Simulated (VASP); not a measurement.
```
CELL_PARAMETERS angstrom
      3.74319     0.00000     0.00000
     -1.87159     3.24170     0.00000
      0.00000     0.00000     6.41283
ATOMIC_POSITIONS crystal
  Co 0.00000 0.00000 0.00000
  Br 0.33333 0.66667 0.22196
  Br 0.66667 0.33333 0.77804
```

Computed with PBEsol GGA, VASP's PBE PAW potentials (set 64) (plane waves; VASP 6.6.1). Settings: 300 eV cut-off, 7×7×4 Γ-centred mesh, Gaussian smearing of 0.050 eV, potentials Co Br.

At this cut-off the stress carries a Pulay error, which pulls relaxed volumes low. The run has a spin-polarised start. Other spin orders were not tried in this run.

Give the force on each atom (eV/Å).

```csv
atom,Fx,Fy,Fz
Co1,0.000,0.000,0.000
Br2,0.000,0.000,-0.328
Br3,0.000,0.000,0.328
```

Give the stress tensor in GPa (positive for a compressed cell).

```
-3.28   0.00   0.00
 0.00  -3.28   0.00
 0.00   0.00  -2.09
```
The pressure is its mean diagonal, -2.88 GPa.

The structure comes from a computed database's CoBr2 entry (P-3m1); how it stands against other phases isn't given here. The cell was not relaxed at this level.
